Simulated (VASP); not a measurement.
VASP runs on MnSe (space group P4/nmm) share one base input (PBEsol GGA, plane waves, VASP's PBE PAW potentials (set 64)) and change the settings named in each case.

INCAR:
```
SYSTEM  =  MnSe
PREC  =  Accurate; ENCUT  =  300; LREAL  =  .FALSE.
LASPH  =  .TRUE.
EDIFF  =  1E-6; NELM  =  100; ALGO  =  Normal
LMAXMIX  =  4
ISMEAR  =  -1; SIGMA  =  0.1
GGA  =  PS
MAGMOM  =  2*4.0 2*0.0
ISPIN  =  2
ISIF  =  2
LWAVE  =  .FALSE.; LCHARG  =  .FALSE.; LORBIT  =  11
```

**KPOINTS**
```
K-points
0
Gamma
3 3 3
0 0 0
```

**POSCAR**
```
MnSe
1
    4.3110100000     0.0000000000     0.0000000000
    0.0000000000     4.3110100000     0.0000000000
    0.0000000000     0.0000000000     5.4322320000
Mn Se
2 2
Direct
  0.5000000000   0.0000000000   0.2368000000
  0.0000000000   0.5000000000   0.7632000000
  0.0000000000   0.0000000000   0.0000000000
  0.5000000000   0.5000000000   0.0000000000
```

POTCAR, in this order: Mn_pv Se (PBE.64 set). Program: vasp_std.

```
change                                                                                                                                                     E(σ→0) (eV/atom)  pressure (GPa)  largest force (eV/Å)  moment (μB)  −TS (eV)
---------------------------------------------------------------------------------------------------------------------------------------------------------  ----------------  --------------  --------------------  -----------  --------
base run                                                                                                                                                            -6.2637            1.07                 0.169         8.17   -0.1311
GGA removed, POTCAR Mn_pv Se (LDA.64 set)                                                                                                                           -6.3583           -2.37                 0.646         7.74   -0.1641
GGA_COMPAT = .FALSE., ISPIN removed, LNONCOLLINEAR = .TRUE., LSORBIT = .TRUE., MAGMOM = 0.0 0.0 4.0 0.0 0.0 4.0 0.0 0.0 0.0 0.0 0.0 0.0, program vasp_ncl           -6.2805            1.08                 0.167            -   -0.1320
KPOINTS 4×4×4 Γ-centred mesh                                                                                                                                        -6.2690               …                     …            …         …
LDAU = .TRUE., LDAUJ = 0 0, LDAUL = 2 -1, LDAUTYPE = 2, LDAUU = 2.0 0                                                                                               -5.8239               …                     …            …         …
```

### Question
Some entries are withheld; supply them.

### Answer

- LDAU = .TRUE., LDAUJ = 0 0, LDAUL = 2 -1, LDAUTYPE = 2, LDAUU = 2.0 0, pressure (GPa): 5.86
- LDAU = .TRUE., LDAUJ = 0 0, LDAUL = 2 -1, LDAUTYPE = 2, LDAUU = 2.0 0, largest force (eV/Å): 0.320
- LDAU = .TRUE., LDAUJ = 0 0, LDAUL = 2 -1, LDAUTYPE = 2, LDAUU = 2.0 0, moment (μB): 9.16
- LDAU = .TRUE., LDAUJ = 0 0, LDAUL = 2 -1, LDAUTYPE = 2, LDAUU = 2.0 0, −TS (eV): -0.0711
- KPOINTS 4×4×4 Γ-centred mesh, pressure (GPa): 0.46
- KPOINTS 4×4×4 Γ-centred mesh, largest force (eV/Å): 0.318
- KPOINTS 4×4×4 Γ-centred mesh, moment (μB): 7.89
- KPOINTS 4×4×4 Γ-centred mesh, −TS (eV): -0.1431

Energies of different potentials or functionals have different zeros.  At 300 eV the pressure can carry a Pulay error. The 3×3×3 mesh is not converged for this cell: going to 4×4×4 changes the largest force about as much as adding U does, so the force change in the +U row can't be put down to U alone.

Left out are runs that ran out of time, are held back, or changed the cell or the kind of run, fixed moments of cells without a moment, rows past the twelfth, gaps on odd meshes, pressures of charged cells and columns that move by less than the noise.

All runs start with parallel (ferromagnetic) Mn moments; antiferromagnetic order, which may lie lower, was not tried.

The structure was generated: MnSe was put into an ordered model structure, which need not be its known phase. The cell was not relaxed at this level, forces remain on its atoms, its lattice was scaled by up to 2.5 %.
